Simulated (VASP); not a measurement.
All values below come from PBE GGA, VASP's PBE PAW potentials (set 64) (plane waves; VASP).

VASP ran on this input.

### KPOINTS
```
kpoints
0
gamma
  7 7 7
0 0 0
```

### INCAR
```
# general
SYSTEM  =  Mg2Si
PREC    =  Accurate
ENCUT   =  300
LREAL   =  F
LASPH   =  T

# electronic loop
EDIFF   =  1E-6
NELM    =  100
ALGO    =  Normal

# smearing
ISMEAR  =  -1
SIGMA   =  0.01

# functional
GGA     =  PE

# ions
ISIF    =  2

# output
LWAVE   =  F
LCHARG  =  F
```

### POSCAR
```
Mg2Si
6.4860860
  0.0000000000   0.5000000000   0.5000000000
  0.5000000000   0.0000000000   0.5000000000
  0.5000000000   0.5000000000   0.0000000000
Mg Si
2 1
Direct
  0.2500000000   0.2500000000   0.2500000000
  0.7500000000   0.7500000000   0.7500000000
  0.0000000000   0.0000000000   0.0000000000
```

POTCAR, in this order: Mg Si (PBE.64 set). Program: vasp_std.

Output of the run:

OSZICAR:
```
       N       E                     dE             d eps       ncg     rms          rms(c)
DAV:   1     0.124883147719E+01    0.12488E+01   -0.20220E+03   320   0.460E+02
DAV:   2    -0.920855781439E+01   -0.10457E+02   -0.96883E+01   472   0.514E+01
DAV:   3    -0.942616640664E+01   -0.21761E+00   -0.21761E+00   424   0.891E+00
DAV:   4    -0.942674201663E+01   -0.57561E-03   -0.57561E-03   504   0.534E-01
DAV:   5    -0.942674265438E+01   -0.63775E-06   -0.63779E-06   448   0.178E-02    0.346E+00
DAV:   6    -0.893469576033E+01    0.49205E+00   -0.13002E+00   368   0.463E+00    0.191E+00
DAV:   7    -0.887052362720E+01    0.64172E-01   -0.38236E-01   408   0.273E+00    0.895E-01
DAV:   8    -0.887017740057E+01    0.34623E-03   -0.11719E-02   384   0.770E-01    0.237E-01
DAV:   9    -0.887016910756E+01    0.82930E-05   -0.14311E-04   536   0.855E-02    0.165E-01
DAV:  10    -0.887026407865E+01   -0.94971E-04   -0.24071E-04   368   0.862E-02    0.614E-02
DAV:  11    -0.887025828767E+01    0.57910E-05   -0.88057E-06   368   0.162E-02    0.369E-02
DAV:  12    -0.887025600403E+01    0.22836E-05   -0.18895E-05   360   0.198E-02    0.639E-03
DAV:  13    -0.887025610398E+01   -0.99957E-07   -0.54161E-07   280   0.480E-03
   1 F= -.88702561E+01 E0= -.88702561E+01  d E =-.550444E-10
```

**OUTCAR**
```
------------------------ aborting loop because EDIFF is reached ----------------------------------------
  FORCE on cell =-STRESS in cart. coord.  units (eV):
  Direction    XX          YY          ZZ          XY          YZ          ZX
  --------------------------------------------------------------------------------------
  Total       -1.2308136     -1.2308136     -1.2308136      0.0000000      0.0000000     -0.0000000
  in kB      -28.9077810    -28.9077810    -28.9077810      0.0000000      0.0000000     -0.0000000
  external PRESSURE =     -28.9077810 kB  Pullay stress =       0.0000000 kB
  volume of cell :       68.22
      direct lattice vectors                 reciprocal lattice vectors
     0.000000000  3.243043000  3.243043000    -0.154176186  0.154176186  0.154176186
     3.243043000  0.000000000  3.243043000     0.154176186 -0.154176186  0.154176186
     3.243043000  3.243043000  0.000000000     0.154176186  0.154176186 -0.154176186
  FREE ENERGIE OF THE ION-ELECTRON SYSTEM (eV)
  ---------------------------------------------------
  free  energy   TOTEN  =        -8.8702561040 eV

  energy  without entropy=       -8.8702561039  energy(sigma->0) =       -8.87025610
```
(Selected blocks of OUTCAR.)

File OUTCAR:
```
 val. band max:        3.2188546643   @ k =   0.0000   0.0000   0.0000

 cond. band min:       3.6007092643   @ k =   0.4286   0.4286   0.0000


 Fermi energy:         3.4056965233

 k-point     1 :       0.0000    0.0000    0.0000
  band No.  band energies     occupation
      1      -5.6252      2.00000
      2       3.2189      2.00000
      3       3.2189      2.00000
      4       3.2189      2.00000
      5       4.7265      0.00000
      6       5.7029      0.00000
      7       5.7029      0.00000
      8       5.7029      0.00000

 k-point     2 :       0.1429    0.0000    0.0000
  band No.  band energies     occupation
      1      -5.4541      2.00000
      2       1.8485      2.00000
      3       3.0326      2.00000
      4       3.0326      2.00000
      5       4.9771      0.00000
      6       6.0231      0.00000
      7       6.0231      0.00000
      8       6.4702      0.00000

 k-point     3 :       0.2857    0.0000    0.0000
  band No.  band energies     occupation
      1      -4.9806      2.00000
      2       0.0976      2.00000
      3       2.7356      2.00000
      4       2.7356      2.00000
      5       4.5426      0.00000
      6       6.0963      0.00000
      7       6.0963      0.00000
      8       8.0946      0.00000

 k-point     4 :       0.4286    0.0000    0.0000
  band No.  band energies     occupation
      1      -4.4216      2.00000
      2      -1.1437      2.00000
      3       2.5622      2.00000
      4       2.5622      2.00000
      5       4.2731      0.00000
      6       5.7899      0.00000
      7       5.7899      0.00000
      8       8.1281      0.00000

 k-point     5 :       0.1429    0.1429    0.0000
  band No.  band energies     occupation
      1      -5.3967      2.00000
      2       2.0040      2.00000
      3       2.6336      2.00000
      4       2.6336      2.00000
      5       5.0430      0.00000
      6       5.8261      0.00000
      7       6.6047      0.00000
...
```

The structure comes from a computed database's Mg2Si entry; how it stands against other phases isn't given here. The cell was not relaxed at this level.
